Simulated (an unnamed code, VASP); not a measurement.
## TiC: VASP beside the unnamed code

Wanted: the spread between two codes on one cell, functional and k mesh. The cell is generated by rule, not measured, and may not be a known phase. The cell is taken from a series of runs on this material, whose earlier steps may have relaxed or scaled it; both programs get it as it stands.

Calculated with the unnamed code; plane waves, with VASP 6.6.1 beside it; single point at PBEsol.

The structure was built from a prototype and need not be the compound's stable phase.

### Step 1. Starting point

Symmetry: Cmcm, No. 63, orthorhombic system. The conventional cell has a = 3.793 Å, b = 3.793 Å, c = 5.364 Å, α = 90.00°, β = 90.00°, γ = 90.00°. Ti has 2 C at 1.87 Å nearest. Nearest to C lie 2 Ti at 1.87 Å. Farther neighbours are not listed.

### Step 2. The unnamed code: single point, PBEsol

The unnamed code runs on its default PAW (the set named soft_2) files.

A single point gives forces, pressure and levels at one fixed geometry, so differences don't come from the geometry; what else differs is listed under the comparison.

Input file input.yaml:

```yaml
crystal:
  lattice:
    - [2.6818219351, 0.0, 0.0]
    - [0.0, 2.6818219351, 0.0]
    - [0.0, 0.0, 5.3636438702]
  atoms:
    - { symbol: Ti, position: [0.1581999398, 0.1581999398, 0.0] }
    - { symbol: Ti, position: [-0.1581999398, -0.1581999398, 0.5] }
    - { symbol: C, position: [0.5, 0.5, 0.25] }
    - { symbol: C, position: [0.5, 0.5, 0.75] }
kpoints:
  mp_grid: { grid: [14, 14, 8] }
hamiltonian:
  xc: pbesol
scf:
  occupations: { method: methfessel_paxton, width: 0.15 }
output:
  forces: true
  stress: true
  eigenvalues: true
```

On the command line:

```sh
> dft run input.yaml --threads 4 --pin off --max-ram 7168MiB --backend cpu --events-out ev --progress --plain --runs-dir out
```

Numbers of over 12 decimals in the logs are rounded to 6 here.

Output:

```text
Engine: dft, aarch64-unknown-linux-gnu
Pseudopotentials: kind: paw
Pseudopotential: Ti, paw, valence charge 12, recommended cutoff 420 eV (normal), Ti.paw
Pseudopotential: C, paw, valence charge 4, recommended cutoff 420 eV (normal), C.paw
Functional definition: PBEsol
  exchange = pbesol_x
  correlation = pbesol_c
Crystal: 4 atoms, lattice volume = 38.576 Å³
Basis set: ecut = 420 eV, 757 PW (Γ), exchange–correlation on 36×36×72 points (8 copies of the dense FFT grid, shifted against one another)
Bands: 20, of which v1, the nominal top of the filled ones, is band 16 counted from 1 (15 counted from 0)
Symmetry: 8 space group operations
Space group: Cmcm (ITA 63), of the structure as read, at distance tolerance 3.4e-5 Å
k-points: 285 of 1568
Non-local potential: Ti, projectors of the file, l = 0: 3, l = 1: 2, l = 2: 3, l = 3: 1
Non-local potential: C, projectors of the file, l = 0: 2, l = 1: 2, l = 2: 1
PAW form: soft (Blöchl's): semilocal exchange-correlation on the pseudo side does not see the compensation charge
PAW frozen core: Ti, regenerated for the run's functional, and the local potential with it (the file was generated under x = pbe(κ = 0.804, μ = 0.219515), c = pbe(β = 0.066725))
PAW frozen core: C, regenerated for the run's functional, and the local potential with it (the file was generated under x = pbe(κ = 0.804, μ = 0.219515), c = pbe(β = 0.066725))
PAW one-centre angular grid: Ti, 590 points (default); XC on 64 Gauss nodes
PAW one-centre angular grid: C, 110 points (default); XC on 64 Gauss nodes
Initial density: superposition of atomic densities (neutral atoms: chi_scale 0, normalization atom), corrected by the library's trained network
Initial wavefunctions: pseudopotential atomic-orbital guess
Functional: x = pbesol(κ = 0.804, μ = 0.123457), c = pbesol(β = 0.046)
SCF iter   1: F=—  HF=-5440.501830 eV  |F-HF|=—  |Δ(HF+E_count)|=         —  Δρ=1.21e-2  dr2=3.70e-2  ethr=1.77e-3  ⟨swp⟩=4.2  Hψ=23497  notcnv=0
preconditioner: auto → Kerker (q_TF=auto, 2.645 Å⁻¹)  [metal: Δε(μ)=0.005 eV  Ē_g=6.685 eV  σ=0.150 eV  W_gap=0.03  n_scr=16 (ndim 8)  ℏωp=23.9 eV  f_vac=0.000  D(μ)=0.68/eV (n_scr^D=2)]
SCF iter   2: F=—  HF=-5440.495903 eV  |F-HF|=—  |Δ(HF+E_count)|=   5.93e-3  S|Δr|=    0.00e0  Δρ=6.13e-3  dr2=7.78e-3  ethr=1.16e-4  ⟨swp⟩=1.0  Hψ=7980  notcnv=0
SCF iter   3: F=—  HF=-5440.494619 eV  |F-HF|=—  |Δ(HF+E_count)|=   1.28e-3  S|Δr|=    0.00e0  Δρ=9.71e-4  dr2=2.36e-4  ethr=2.43e-5  ⟨swp⟩=2.1  Hψ=7745  notcnv=0
SCF iter   4: F=—  HF=-5440.494605 eV  |F-HF|=—  |Δ(HF+E_count)|=   1.36e-5  S|Δr|=    0.00e0  Δρ=2.57e-4  dr2=2.13e-5  ethr=7.36e-7  ⟨swp⟩=2.2  Hψ=7696  notcnv=0
SCF iter   5: F=—  HF=-5440.494684 eV  |F-HF|=—  |Δ(HF+E_count)|=   7.90e-5  S|Δr|=    0.00e0  Δρ=5.86e-5  dr2=9.81e-7  ethr=6.66e-8  ⟨swp⟩=2.4  Hψ=8413  notcnv=0
SCF iter   6: F=-5440.494684 eV  HF=-5440.494684 eV  |F-HF|=1.42e-8  |Δ(HF+E_count)|=   1.94e-8  S|Δr|=    0.00e0  Δρ=1.01e-5  dr2=3.43e-8  ethr=3.13e-10  ⟨swp⟩=5.0  Hψ=23201  notcnv=0
SCF 1 converged in 6 iterations: F = -5440.494684 eV  dr2 = 3.43e-8
  greatest PAW one-centre occupation: 0.999 electrons in one spin orbital (limit 2), on the Ti atom at site 1 (counted from 0), in its partial waves of l = 0
SCF converged after 6 iterations
Stability not checked: this state was not tested for a lower state beside it, because cold or Methfessel-Paxton smearing, or corrected tetrahedra, fill the levels in a way that the test cannot read (fill_not_monotonic; see scf.lower_state_search)
Free energy (F): -5440.494684 eV
Harris-Foulkes:  -5440.494684 eV  (|F-HF|=1.42e-8)
Internal energy: -5440.494920 eV  (E = F + TS)
E sigma→0 (E₀):  -5440.494743 eV
Entropy (-TS):   0.000236 eV (0.059 meV/atom)
Fermi energy:    16.033102 eV
--- Per-component energies (eV) ---
  E_band       = -180.753975
  E_kinetic    = 739.241976
  E_local      = -1552.272562  (includes V_loc(G=0)·N_el)
  E_nonlocal   = 73.577791
  E_hartree    = 642.854735
  E_xc         = -295.205658
  E_vxc        = -370.183140  (∫ρ·V_xc dr)
  E_paw        = -2236.918055  (= ΣΔE_a)
  E_vpaw       = -356.829479  (= ΣTr[D̂ρ^β])
  E_aug_tail   = 0.000293  (compensation charges beyond the density's cutoff)
  E_ewald      = -2812.094409
  E_core_change = 0.320970  (= ΣΔE_core)
  E_smearing   = 0.000236  (= −TS)
  E_closure    = 0.000000  (closes the sum)
  Σ components = -5440.494684   (vs F -5440.494684, Δ=0.00e0)
--- Forces (eV/Å), atoms counted from 1 ---
  atom   1  Ti    -2.41875324    -2.41875324     0.00000000
  atom   2  Ti     2.41875324     2.41875324     0.00000000
  atom   3  C      0.00000000     0.00000000    -0.00000000
  atom   4  C      0.00000000     0.00000000     0.00000000
  max |Σ_I F_I| component: 4.44e-16 eV/Å
--- Stress (GPa, compression-positive) ---
       28.815577      27.147697       0.000000
       27.147697      28.815577       0.000000
        0.000000       0.000000      34.250521
  P = ⅓ Tr σ = 30.6272 GPa (306.272 kbar)
--- Band table (eV; the first three rows and the last of 285) ---
  k-point 0: bands = [... 12 lower, 14.6431, 14.7002, 15.2771, 15.8556, 16.8877, 17.3607, 17.4454, 18.0069]
  k-point 1: bands = [... 12 lower, 14.5313, 14.6212, 14.8537, 15.6024, 17.1066, 17.7644, 17.7964, 18.0528]
  k-point 2: bands = [... 12 lower, 14.0025, 14.1648, 14.5798, 15.1819, 17.6051, 18.1802, 18.4436, 18.5543]
  k-point 284: bands = [... 12 lower, 11.9090, 11.9090, 12.4989, 12.4989, 18.4573, 18.4573, 20.0050, 20.0050]
```

Elapsed: 2.9 s, on 4 threads of Arm Neoverse V1, shared host; peak memory 0.46 GiB.

The run ends at a pressure of 30.63 GPa, with forces up to 3.4 eV/Å.

### Step 3. VASP: single point, PBEsol

The same cell, functional, mesh and smearing now go to VASP, with its own data sets and cutoff.

Lines of VASP's logs that name or quote its potential files are left out.

Input file INCAR:

```
SYSTEM = TiC
PREC = Accurate
ENCUT = 600
EDIFF = 1E-06
NELM = 120
ISMEAR = 1
SIGMA = 0.15
LREAL = .FALSE.
ALGO = Normal
GGA = PS
NBANDS = 22
LASPH = .TRUE.
LORBIT = 11
LWAVE = .FALSE.
LCHARG = .FALSE.
ISIF = 2
GGA_COMPAT = .FALSE.
KPAR = 2
```

Input file POSCAR:

```
TiC
1.0
    2.6818219351      0.0000000000      0.0000000000
    0.0000000000      2.6818219351      0.0000000000
    0.0000000000      0.0000000000      5.3636438702
Ti C
2 2
Direct
    0.1581999398      0.1581999398      0.0000000000
    0.8418000602      0.8418000602      0.5000000000
    0.5000000000      0.5000000000      0.2500000000
    0.5000000000      0.5000000000      0.7500000000
```

Input file KPOINTS:

```
Automatic mesh
0
Gamma
14 14 8
0 0 0
```

The projector-augmented-wave data sets are Ti_sv and C (PBE family, release 64).

On the command line:

```sh
> mpirun -np 2 vasp_std
```

Output:

```text
[banner, memory and clock lines left out]
running    2 mpi-ranks, on    1 nodes
 distrk:  each k-point on    1 cores,    2 groups
 distr:  one band on    1 cores,    1 groups

 POSCAR found type information on POSCAR TiC
 POSCAR found :  2 types and       4 ions
|                                                                             |
|               ----> ADVICE to this user running VASP <----                  |
|                                                                             |
|     You enforced a specific xc type in the INCAR file but a different       |
|     [... a line on the potential file left out ...]
|     I HOPE YOU KNOW WHAT YOU ARE DOING!                                     |
|                                                                             |

 LDA part: xc-table for (Slater+PW92), standard interpolation
 POSCAR, INCAR and KPOINTS ok, starting setup
 FFT: planning ... GRIDC
 FFT: planning ... GRID_SOFT
 FFT: planning ... GRID
 WAVECAR not read
 entering main loop
       N       E                     dE             d eps       ncg     rms          rms(c)
DAV:   1     0.370091092234E+03    0.37009E+03   -0.16662E+04 12540   0.196E+03
DAV:   2     0.659928980406E+01   -0.36349E+03   -0.34872E+03 12854   0.531E+02
DAV:   3    -0.427764668357E+02   -0.49376E+02   -0.47311E+02 22292   0.156E+02
DAV:   4    -0.450881762021E+02   -0.23117E+01   -0.22988E+01 15898   0.355E+01
DAV:   5    -0.452137821592E+02   -0.12561E+00   -0.12558E+00 18518   0.720E+00    0.297E+01
DAV:   6    -0.369329944353E+02    0.82808E+01   -0.82412E+01 17104   0.805E+01    0.113E+01
DAV:   7    -0.352442590949E+02    0.16887E+01   -0.16390E+01 16498   0.367E+01    0.834E+00
DAV:   8    -0.352610852988E+02   -0.16826E-01   -0.75624E-01 17832   0.804E+00    0.101E+00
DAV:   9    -0.352735372247E+02   -0.12452E-01   -0.98691E-02 18216   0.188E+00    0.696E-01
DAV:  10    -0.352747347670E+02   -0.11975E-02   -0.14195E-02 18430   0.146E+00    0.126E-01
DAV:  11    -0.352747318091E+02    0.29579E-05   -0.88420E-04 15662   0.388E-01    0.486E-02
DAV:  12    -0.352747336881E+02   -0.18790E-05   -0.13796E-04 18758   0.124E-01    0.222E-02
DAV:  13    -0.352747370964E+02   -0.34083E-05   -0.26257E-05 18124   0.531E-02    0.714E-03
DAV:  14    -0.352747369641E+02    0.13231E-06   -0.64755E-07  9856   0.100E-02
   1 F= -.35274737E+02 E0= -.35274822E+02  d E =0.253798E-03
```

From OUTCAR (step 3):

```text
ion  position               nearest neighbor table
   1  0.158  0.158  0.000-   3 1.87   4 1.87   3 2.40   4 2.40   3 2.40   4 2.40
   2  0.842  0.842  0.500-   3 1.87   4 1.87   3 2.40   4 2.40   3 2.40   4 2.40
   3  0.500  0.500  0.250-   1 1.87   2 1.87   1 2.40   1 2.40   2 2.40   2 2.40
   4  0.500  0.500  0.750-   1 1.87   2 1.87   1 2.40   1 2.40   2 2.40   2 2.40

  LATTYP: Found a simple tetragonal cell.
 ALAT       =     2.6818219351
 C/A-ratio  =     2.0000000000

 Subroutine GETGRP returns: Found  8 space group operations
 (whereof  4 operations were pure point group operations)

The static configuration has the point symmetry C_2v.
 The point group associated with its full space group is D_2h.

 Found    285 irreducible k-points:

   k-points           NKPTS =    285   k-points in BZ     NKDIM =    285   number of bands    NBANDS=     22

   dimension x,y,z NGX =    24 NGY =   24 NGZ =   48
   dimension x,y,z NGXF=    48 NGYF=   48 NGZF=   96

   ENCUT  =  600.0 eV  44.10 Ry    6.64 a.u.   5.36  5.36 10.71*2*pi/ulx,y,z

   NELECT =      32.0000    total number of electrons

 k-points in reciprocal lattice and weights: Automatic mesh
   0.00000000  0.00000000  0.00000000       0.001
   0.07142857  0.00000000  0.00000000       0.003
   0.14285714  0.00000000  0.00000000       0.003
   0.21428571  0.00000000  0.00000000       0.003
   0.28571429  0.00000000  0.00000000       0.003
   0.35714286  0.00000000  0.00000000       0.003
   0.42857143  0.00000000  0.00000000       0.003
   0.50000000  0.00000000  0.00000000       0.001
   0.07142857  0.07142857  0.00000000       0.001
[...]
0.50000000  0.42857143  0.50000000       0.003
   0.50000000  0.50000000  0.50000000       0.001

 average (electrostatic) potential at core
       1 -69.5855       2 -69.5855       3 -43.8622       4 -43.8622

 E-fermi :  10.4427

 k-point     1 :       0.0000    0.0000    0.0000
  band No.  band energies     occupation
    ...
     12       7.1700      2.00000
     13       9.0552      2.00000
     14       9.1073      2.00000
     15       9.6881      2.00000
     16      10.2526      2.07040
     17      11.3037     -0.00000
     18      11.7773     -0.00000
     19      11.8494     -0.00000
     20      12.4069     -0.00000
     21      13.8333      0.00000
    ...

 k-point     2 :       0.0714    0.0000    0.0000
  band No.  band energies     occupation
    ...
     12       7.1648      2.00000
     13       9.0101      2.00000
     14       9.1217      2.00000
     15       9.6385      2.00000
     16      10.3667      1.74713
     17      10.5134      0.29206
     18      11.5548     -0.00000
     19      12.1279     -0.00000
     20      13.0865     -0.00000
     21      13.6044      0.00000
    ...

 k-point     3 :       0.1429    0.0000    0.0000
  band No.  band energies     occupation
    ...
     12       7.0652      2.00000
     13       8.8875      2.00000
     14       9.1039      2.00000
     15       9.3161      2.00000
     16       9.5729      2.00000
     17      10.7384     -0.01752
     18      11.6318     -0.00000
     19      12.3146     -0.00000
     20      13.1571     -0.00000
     21      13.7150      0.00000
    ...

  Total        6.9366101      6.9366101      8.2648654      6.5319979      0.0000000      0.0000000
  in kB      288.0965468    288.0965468    343.2626554    271.2918880      0.0000000      0.0000000
  external PRESSURE =     306.4852496 kB  Pullay stress =       0.0000000 kB

  energy-cutoff  :      600.00
  volume of cell :       38.58
      direct lattice vectors                 reciprocal lattice vectors
     2.681821935  0.000000000  0.000000000     0.372880834  0.000000000  0.000000000
     0.000000000  2.681821935  0.000000000     0.000000000  0.372880834  0.000000000
     0.000000000  0.000000000  5.363643870     0.000000000  0.000000000  0.186440417

 POSITION                                       TOTAL-FORCE (eV/Angst)
 -----------------------------------------------------------------------------------
      0.42426      0.42426      0.00000        -2.428722     -2.428722      0.000000
      2.25756      2.25756      2.68182         2.428722      2.428722      0.000000
      1.34091      1.34091      1.34091         0.000000      0.000000      0.000000
      1.34091      1.34091      4.02273        -0.000000      0.000000     -0.000000
 -----------------------------------------------------------------------------------
    total drift:                                0.000000      0.000000     -0.000000

  FREE ENERGIE OF THE ION-ELECTRON SYSTEM (eV)
  ---------------------------------------------------
  free  energy   TOTEN  =       -35.2747369641 eV

  energy  without entropy=      -35.2749907618  energy(sigma->0) =      -35.27482156

 total charge
# of ion       s       p       d       tot
------------------------------------------
    1        2.252   6.250   2.266  10.768
    2        2.252   6.250   2.266  10.768
    3        0.915   1.523   0.000   2.438
    4        0.915   1.523   0.000   2.438
--------------------------------------------------
tot          6.336  15.545   4.532  26.412

[... 3 further parts left out ...]
```

The PAW data sets were made with PBE, which is usual practice but a small mismatch for other functionals.

### Step 4. Side by side

Known differences besides the PAW data sets themselves: the cutoff is 420 eV in the unnamed code and 600 eV in VASP; the unnamed code makes its cores anew for this functional, VASP keeps those of its PBE data sets. Total energies have different zeros and are not compared.

The two programs side by side:

| quantity | unnamed code | VASP | difference |
| --- | --- | --- | --- |
| pressure (GPa) | 30.63 | 30.65 | -0.02 |

Forces (eV/Å; atoms numbered as in POSCAR):

| atom | unnamed code x, y, z | VASP x, y, z |
| --- | --- | --- |
| Ti1 | -2.419, -2.419, 0.000 | -2.429, -2.429, 0.000 |
| Ti2 | 2.419, 2.419, 0.000 | 2.429, 2.429, 0.000 |
| C3 | 0.000, 0.000, 0.000 | 0.000, 0.000, 0.000 |
| C4 | 0.000, 0.000, 0.000 | 0.000, 0.000, 0.000 |

The forces differ by 5.8 meV/Å r.m.s., which is 0.4 % of the r.m.s. force of 1.40 eV/Å (both taken over all components).

### Step 5. The unnamed code: single point, PBEsol

With cell and atoms fixed, the geometry can't cause a difference; cores, projectors, grids and the points listed under the comparison can.

The cell is taken from a series of runs on this material, whose earlier steps may have relaxed or scaled it; both programs get it as it stands.

input.yaml, the sections that differ from step 2:

```yaml
crystal:
  lattice:
    - [2.6818219351, 0.0, 0.0]
    - [0.0, 2.6818219351, 0.0]
    - [0.0, 0.0, 5.3636438702]
  atoms:
    - { symbol: Ti, position: [-0.0149152334, 0.0, 0.0] }
    - { symbol: Ti, position: [0.0149152334, 0.0, 0.5] }
    - { symbol: C, position: [0.5, 0.5, 0.25] }
    - { symbol: C, position: [0.5, 0.5, 0.75] }
# kpoints, hamiltonian, scf, output: as in step 2
```

On the command line:

```sh
> dft run input.yaml --threads 4 --pin off --max-ram 7168MiB --backend cpu --events-out ev --progress --plain --runs-dir out
```

Output:

```text
[...]
Crystal: 4 atoms, lattice volume = 38.576 Å³
Basis set: ecut = 420 eV, 757 PW (Γ), exchange–correlation on 36×36×72 points (8 copies of the dense FFT grid, shifted against one another)
Bands: 20, of which v1, the nominal top of the filled ones, is band 16 counted from 1 (15 counted from 0)
Symmetry: 8 space group operations
[...]
k-points: 320 of 1568
[...]
--- Band table (eV; the first three rows and the last of 320) ---
  k-point 0: bands = [... 12 lower, 14.2362, 14.9028, 14.9225, 15.1439, 17.4533, 17.4591, 17.4940, 19.3343]
  k-point 1: bands = [... 12 lower, 14.2542, 14.9652, 14.9882, 15.1025, 17.2470, 17.2838, 17.4298, 19.3666]
  k-point 2: bands = [... 12 lower, 14.3394, 14.9878, 15.1496, 15.1771, 16.8003, 16.8331, 17.4628, 19.3916]
  k-point 319: bands = [... 12 lower, 11.2958, 11.2958, 14.4217, 14.4217, 17.4050, 17.4050, 19.8337, 19.8337]
[key lines of the parts left out:]
SCF converged after 6 iterations
Free energy (F): -5440.188406 eV
Fermi energy:    15.910438 eV
P = ⅓ Tr σ = -0.0099 GPa (-0.099 kbar)
```

It took 3.1 s on 4 threads of Arm Neoverse V1, shared host; peak memory 0.48 GiB.

The run ends at a pressure of -0.01 GPa, with forces up to 0.68 eV/Å.

### Step 6. VASP: single point, PBEsol

The same cell, functional, mesh and smearing now go to VASP, with its own data sets and cutoff.

INCAR is that of step 3.

Changes to POSCAR since step 3:

```diff
@@ -8,4 +8,4 @@
 Direct
-    0.1581999398      0.1581999398      0.0000000000
-    0.8418000602      0.8418000602      0.5000000000
+    0.9850847666      0.0000000000      0.0000000000
+    0.0149152334      0.0000000000      0.5000000000
     0.5000000000      0.5000000000      0.2500000000
```

KPOINTS is that of step 3.

On the command line:

```sh
> mpirun -np 2 vasp_std
```

Output:

```text
[banner, memory and clock lines left out]
running    2 mpi-ranks, on    1 nodes
[...]
[... a notice as in an earlier step ...]

 LDA part: xc-table for (Slater+PW92), standard interpolation
 POSCAR, INCAR and KPOINTS ok, starting setup
[...]
entering main loop
       N       E                     dE             d eps       ncg     rms          rms(c)
DAV:   1     0.361324523191E+03    0.36132E+03   -0.17359E+04 14088   0.197E+03
DAV:   2     0.540439188121E+00   -0.36078E+03   -0.34762E+03 14506   0.528E+02
DAV:   3    -0.436789416537E+02   -0.44219E+02   -0.40944E+02 25306   0.151E+02
DAV:   4    -0.455244802916E+02   -0.18455E+01   -0.18329E+01 17636   0.302E+01
[...]
DAV:  14    -0.349717724200E+02    0.34140E-05   -0.59597E-05 20308   0.551E-02    0.825E-03
DAV:  15    -0.349717709446E+02    0.14754E-05   -0.22976E-06 13832   0.958E-03    0.343E-03
DAV:  16    -0.349717708064E+02    0.13816E-06   -0.89682E-07 10504   0.544E-03
   1 F= -.34971771E+02 E0= -.34970868E+02  d E =-.270814E-02
```

From OUTCAR (step 6):

```text
  Total        0.0819308      0.1683242     -0.0947962      0.0000000      0.0000000      0.0000000
  in kB        3.4028123      6.9909688     -3.9371474      0.0000000      0.0000000      0.0000000
  external PRESSURE =       2.1522112 kB  Pullay stress =       0.0000000 kB

 POSITION                                       TOTAL-FORCE (eV/Angst)
 -----------------------------------------------------------------------------------
      2.64182      0.00000      0.00000        -0.681168      0.000000     -0.000000
      0.04000      0.00000      2.68182         0.681168      0.000000     -0.000000
      1.34091      1.34091      1.34091        -0.000000      0.000000      0.000000
      1.34091      1.34091      4.02273        -0.000000      0.000000     -0.000000
 -----------------------------------------------------------------------------------
    total drift:                                0.000000      0.000000      0.000000

  FREE ENERGIE OF THE ION-ELECTRON SYSTEM (eV)
  ---------------------------------------------------
  free  energy   TOTEN  =       -34.9717708064 eV

  energy  without entropy=      -34.9690626657  energy(sigma->0) =      -34.97086809

[... 1 part as in an earlier step ...]

[... 2 further parts left out ...]
[key lines of the parts left out:]
E-fermi :  10.3446
```

The run ends at a pressure of 0.22 GPa, with forces up to 0.68 eV/Å.

[end of part 1 of 2]

[Lines on the potential files, build, host, timing and source positions are cut from VASP's logs without a mark.]

[Logs are printed without paths, hosts, clocks, repeated set-up lines and the standing remarks that a program may print on its own settings, such as how far it seeks lower states.]

[Hosts, paths, dates, database ids (printed as entryN), source tags and the programs' standing remarks are cut or masked in the printed files.]
